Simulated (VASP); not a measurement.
Input of a VASP 6.6.1 run:

File INCAR:

```
  ALGO = Fast
  EDIFF = 1E-6
  ENCUT = 520
  GGA = CA
  ISIF = 2
  ISMEAR = 0
  LASPH = T
  LCHARG = F
  LREAL = Auto
  LWAVE = F
  NBANDS = 48
  NELM = 100
  PREC = Accurate
  SIGMA = 0.02
```

File KPOINTS:

```
k-points
0
Gamma
  1 1 1
```

Contents of POSCAR:

```
HfH14C4N2O2
1.0
   17.0000000000      0.0000000000      0.0000000000
    0.0000000000     17.0000000000      0.0000000000
    0.0000000000      0.0000000000     17.0000000000
Hf O H N C
1 2 14 2 4
Direct
    0.5674758338      0.4945370671      0.4958446801
    0.6438574701      0.5467186537      0.5603609892
    0.6150148135      0.4337694725      0.4131563433
    0.6718497214      0.5939119994      0.5746415681
    0.6329736973      0.3871864547      0.3864828075
    0.5776898191      0.5897716138      0.3539364354
    0.4782481504      0.5953920144      0.3213578204
    0.5189573426      0.6734690596      0.3786256444
    0.4084208137      0.6531352592      0.4768090322
    0.3723045691      0.5762229856      0.4154764967
    0.3960242559      0.5564145792      0.5161757304
    0.4392133544      0.3999578644      0.4652281505
    0.4429139093      0.3253530607      0.5392297517
    0.3782816059      0.4076913619      0.5500573458
    0.4423762256      0.4404508898      0.6787036075
    0.5070967692      0.3587926476      0.6676520319
    0.5464832129      0.4556759939      0.6793565130
    0.4931926272      0.5693315575      0.4417854868
    0.4984911301      0.4329268203      0.5686570073
    0.5180282714      0.6085241999      0.3715537816
    0.4146123132      0.5894454544      0.4635672715
    0.4376659673      0.3897095734      0.5295421906
    0.4988281168      0.4216114169      0.6517993143
```

Potentials or basis: VASP PAW LDA potentials, release 64 (Hf_pv, O, H, N, C).

The run is started by

```bash
$ cat potpaw_LDA.64/Hf_pv/POTCAR potpaw_LDA.64/O/POTCAR potpaw_LDA.64/H/POTCAR potpaw_LDA.64/N/POTCAR potpaw_LDA.64/C/POTCAR > POTCAR
$ mpirun -np 1 vasp_gam > vasp.out
```

Problem. What does it give for the gap between the frontier levels?

Solution. 3.83 eV.

Problem. Estimate the largest force.

Solution. 0.253 eV/Å.

Forces on the atoms (eV/Å):
```
Hf   0.050 -0.008 -0.038
O   -0.145 -0.157 -0.102
O   -0.096  0.162  0.168
H    0.095  0.130  0.058
H    0.061 -0.129 -0.099
H    0.040 -0.011 -0.014
H   -0.025 -0.007 -0.034
H    0.000  0.047  0.002
H   -0.009  0.045  0.010
H   -0.032 -0.007 -0.033
H   -0.018 -0.022  0.039
H    0.000  0.010 -0.054
H    0.001 -0.045  0.006
H   -0.047  0.014  0.013
H   -0.040  0.013  0.023
H    0.005 -0.042  0.014
H    0.032  0.023  0.023
N    0.068 -0.080  0.064
N    0.087  0.075 -0.053
C    0.036  0.003 -0.038
C   -0.041  0.007  0.031
C   -0.026 -0.021 -0.041
C    0.004  0.002  0.055
```

Caveat: spin-orbit coupling is left out, which moves the levels of the heavy elements. A hybrid or GW would open this gap; LDA tends to underestimate it.

Cost: the LDA single point behind this (23 atoms in its input) took 14 min on one MPI rank of Intel Xeon Platinum 8488C (Sapphire Rapids). The host was shared with other jobs.
